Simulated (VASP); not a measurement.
Level of theory: revTPSS meta-GGA, VASP's PBE PAW potentials (set 64) (plane waves; VASP).

VASP ran on this input.

**POSCAR**
```
BN
3.5452770
  0.0000000000   0.5000000085   0.5000000085
  0.5000000085   0.0000000000   0.5000000085
  0.5000000085   0.5000000085   0.0000000000
B N
1 1
Direct
  0.0000000000   0.0000000000   0.0000000000
  0.2500000000   0.2500000000   0.2500000000
```

**INCAR**
```
SYSTEM = BN
PREC = Accurate; ENCUT = 520; LREAL = .FALSE.
LASPH = .TRUE.
EDIFF = 1E-7; NELM = 100; ALGO = Normal
LMIXTAU = .TRUE.
ISMEAR = 0; SIGMA = 0.05
METAGGA = RTPSS
ISIF = 2
LWAVE = .FALSE.; LCHARG = .FALSE.
```

KPOINTS:
```
K-points
0
G
12 12 12
0 0 0
```

POTCAR, in this order: B N (PBE.64 set). Program: vasp_std.

What VASP printed:

### OSZICAR
```
       N       E                     dE             d eps       ncg     rms          rms(c)
DAV:   1     0.110911886325E+02    0.11091E+02   -0.53980E+03  1160   0.103E+03
DAV:   2    -0.163418212227E+02   -0.27433E+02   -0.26212E+02  1584   0.173E+02
DAV:   3    -0.164794125778E+02   -0.13759E+00   -0.13759E+00  1320   0.162E+01
DAV:   4    -0.164794747693E+02   -0.62192E-04   -0.62192E-04  1672   0.290E-01
DAV:   5    -0.164794747760E+02   -0.66873E-08   -0.66875E-08  1312   0.191E-03    0.830E+00
DAV:   6    -0.197529110824E+02   -0.32734E+01   -0.82687E+00  1208   0.343E+01    0.452E+00
DAV:   7    -0.198524243510E+02   -0.99513E-01   -0.58934E-02  1440   0.309E+00    0.380E+00
DAV:   8    -0.198435046043E+02    0.89197E-02   -0.23317E+00  1416   0.115E+01    0.164E+00
DAV:   9    -0.180759292722E+02    0.17676E+01   -0.12643E+00  1184   0.137E+01    0.765E-01
DAV:  10    -0.198796131973E+02   -0.18037E+01   -0.54710E-01  1152   0.112E+01    0.288E-01
DAV:  11    -0.198814521248E+02   -0.18389E-02   -0.26235E-03  1352   0.671E-01    0.257E-01
DAV:  12    -0.198810304467E+02    0.42168E-03   -0.60102E-04  1352   0.235E-01    0.194E-01
DAV:  13    -0.198811960506E+02   -0.16560E-03   -0.46338E-04  1248   0.257E-01    0.422E-02
DAV:  14    -0.198813901278E+02   -0.19408E-03   -0.41827E-04  1424   0.162E-01    0.256E-02
DAV:  15    -0.198813875993E+02    0.25284E-05   -0.22673E-05  1472   0.509E-02    0.103E-02
DAV:  16    -0.198813919601E+02   -0.43608E-05   -0.48006E-06  1200   0.233E-02    0.276E-03
DAV:  17    -0.198813962717E+02   -0.43115E-05   -0.30026E-06  1168   0.145E-02    0.706E-04
DAV:  18    -0.198813963750E+02   -0.10335E-06   -0.53529E-08   632   0.309E-03    0.708E-04
DAV:  19    -0.198813963956E+02   -0.20533E-07   -0.11623E-08   576   0.128E-03
   1 F= -.19881396E+02 E0= -.19881396E+02  d E =-.174361E-23
```

**OUTCAR**
```
------------------------ aborting loop because EDIFF is reached ----------------------------------------
  FORCE on cell =-STRESS in cart. coord.  units (eV):
  Direction    XX          YY          ZZ          XY          YZ          ZX
  --------------------------------------------------------------------------------------
  Total        1.8257243      1.8257243      1.8257243      0.0000000      0.0000000     -0.0000000
  in kB      262.5761260    262.5761260    262.5761260      0.0000000      0.0000000     -0.0000000
  external PRESSURE =     262.5761260 kB  Pullay stress =       0.0000000 kB
  volume of cell :       11.14
      direct lattice vectors                 reciprocal lattice vectors
     0.000000000  1.772638530  1.772638530    -0.282065402  0.282065402  0.282065402
     1.772638530  0.000000000  1.772638530     0.282065402 -0.282065402  0.282065402
     1.772638530  1.772638530  0.000000000     0.282065402  0.282065402 -0.282065402
  FREE ENERGIE OF THE ION-ELECTRON SYSTEM (eV)
  ---------------------------------------------------
  free  energy   TOTEN  =       -19.8813963956 eV

  energy  without entropy=      -19.8813963956  energy(sigma->0) =      -19.88139640
```
(Selected blocks of OUTCAR.)

File OUTCAR:
```
 val. band max:        8.1706914762   @ k =   0.0000   0.0000   0.0000

 cond. band min:      12.5330674337   @ k =   0.5000   0.5000   0.0000


 Fermi energy:         8.5052870286

 k-point     1 :       0.0000    0.0000    0.0000
  band No.  band energies     occupation
      1     -13.2969      2.00000
      2       8.1707      2.00000
      3       8.1707      2.00000
      4       8.1707      2.00000
      5      17.6714      0.00000
      6      17.6714      0.00000
      7      17.6714      0.00000
      8      19.4170      0.00000

 k-point     2 :       0.0833    0.0000    0.0000
  band No.  band energies     occupation
      1     -13.1168      2.00000
      2       7.1985      2.00000
      3       7.9785      2.00000
      4       7.9785      2.00000
      5      17.8752      0.00000
      6      17.9656      0.00000
      7      17.9656      0.00000
      8      20.0369      0.00000

 k-point     3 :       0.1667    0.0000    0.0000
  band No.  band energies     occupation
      1     -12.5826      2.00000
      2       4.9553      2.00000
      3       7.5112      2.00000
      4       7.5112      2.00000
      5      18.2219      0.00000
      6      18.6431      0.00000
      7      18.6431      0.00000
      8      21.4249      0.00000

 k-point     4 :       0.2500    0.0000    0.0000
  band No.  band energies     occupation
      1     -11.7179      2.00000
      2       2.3156      2.00000
      3       6.9721      2.00000
      4       6.9721      2.00000
      5      18.5884      0.00000
      6      19.2677      0.00000
      7      19.2677      0.00000
      8      22.7189      0.00000

 k-point     5 :       0.3333    0.0000    0.0000
  band No.  band energies     occupation
      1     -10.5864      2.00000
      2      -0.2468      2.00000
      3       6.5124      2.00000
      4       6.5124      2.00000
      5      18.9206      0.00000
      6      19.5509      0.00000
      7      19.5509      0.00000
...
```

The compound is BN in the zinc blende structure. This cell is one point of a volume scan, at 0.94 of the reference volume.
